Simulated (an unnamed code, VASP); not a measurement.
## MoI in VASP and in the unnamed code

INCAR

```
PREC = Accurate
ENCUT = 600
EDIFF = 1E-6
ISMEAR = -1
SIGMA = 0.05
LREAL = F
LASPH = T
NELM = 100
ALGO = Normal
ISIF = 3
LWAVE = F
LCHARG = F
GGA = CA
IBRION = 2
NSW = 60
EDIFFG = -0.01
```

File KPOINTS:

```
Automatic mesh
0
Gamma
  5 5 4
```

The input POSCAR:

```
MoI
1.0
    3.6232628200      0.0000000000      0.0000000000
    0.0000000000      3.6232628200      0.0000000000
    0.0000000000      0.0000000000      5.0420814100
Mo I
1 1
Direct
    0.5000000000      0.5000000000      0.5000000000
    0.0000000000      0.0000000000      0.5000000000
```

The input input.yaml:

```yaml
crystal:
  lattice:
    - [3.62326282, 0.0, 0.0]
    - [0.0, 3.62326282, 0.0]
    - [0.0, 0.0, 5.04208141]
  atoms:
    - { symbol: Mo, position: [0.5, 0.5, 0.5] }
    - { symbol: I, position: [0.0, 0.0, 0.5] }
hamiltonian:
  xc: lda
  pseudopotentials: { kind: paw }
kpoints:
  mp_grid: { grid: [5, 5, 4] }
scf:
  occupations: { method: fermi_dirac, width: 0.05 }
output:
  forces: true
  stress: true
  eigenvalues: true
relax:
  f_tol: 0.01
  max_steps: 40
  cell: { stress_tol: 0.05 }
```

The cell was built by a generator and needn't be a form met in nature.

Alike in both runs: task relaxation of cell and atoms; functional LDA; k mesh 5 × 5 × 4; occupations fermi-dirac, width 0.05 eV; no spin polarisation.

|  | VASP | unnamed code |
| --- | --- | --- |
| version | VASP 6.6.1 | unnamed code |
| potentials or method | VASP PAW LDA potentials, release 64 (Mo_sv, I) | unnamed-code PAW |
| plane-wave cutoff (eV) | 600 | 420 |
| valence electrons in the cell | 21 | 31 |

|  | VASP | unnamed code | unnamed code less VASP |
| --- | --- | --- | --- |
| gap on the k mesh at the Fermi level, each at its own relaxed structure (eV) | none | none | - |
| relaxed volume (Å³/atom) | 22.49 | 22.45 | -0.040 |
| relaxed cell length with the largest relative difference (Å) | 3.138 | 3.135 | -0.0034 |
| energy change over the relaxation (meV/atom) | -665 | -669 | -3.7 |

A gap of «none» marks a metal or a gap that the smearing closes. The two sets of potentials don't hold the same shells in valence.

Caveats: the volume moved by over 15 %; an odd number of electrons without spin polarisation forces a metal; a magnetic or distorted state may lie lower; the plane-wave basis is chosen anew once the cell has moved, so the energies of steps on either side of that aren't comparable (unnamed code); the PAW data sets come from PBE, with cores solved anew for the run's functional, which leaves a small shift of forces and pressure (unnamed code). The runs have no spin-orbit coupling, so splittings on I are missing.

How long it took:

|  | VASP | unnamed code |
| --- | --- | --- |
| wall time | not given | 9.4 s |
| run on | 1 core | 2 threads |
| processor | Intel Xeon Platinum 8259CL (Skylake/Cascade Lake) | Arm Neoverse V2 |
| launch command | `mpirun -np 1 vasp_std > vasp.out` | `dft run input.yaml --threads 2 --pin off --max-ram 5632MiB --backend cpu --events-out ev --progress --plain --runs-dir out` |

Each run was timed once on a host shared with other jobs, which can slow it. The unnamed code's time covers its whole relaxation, of 12 steps. The unnamed code was a development build. These times show the scale of the cost.
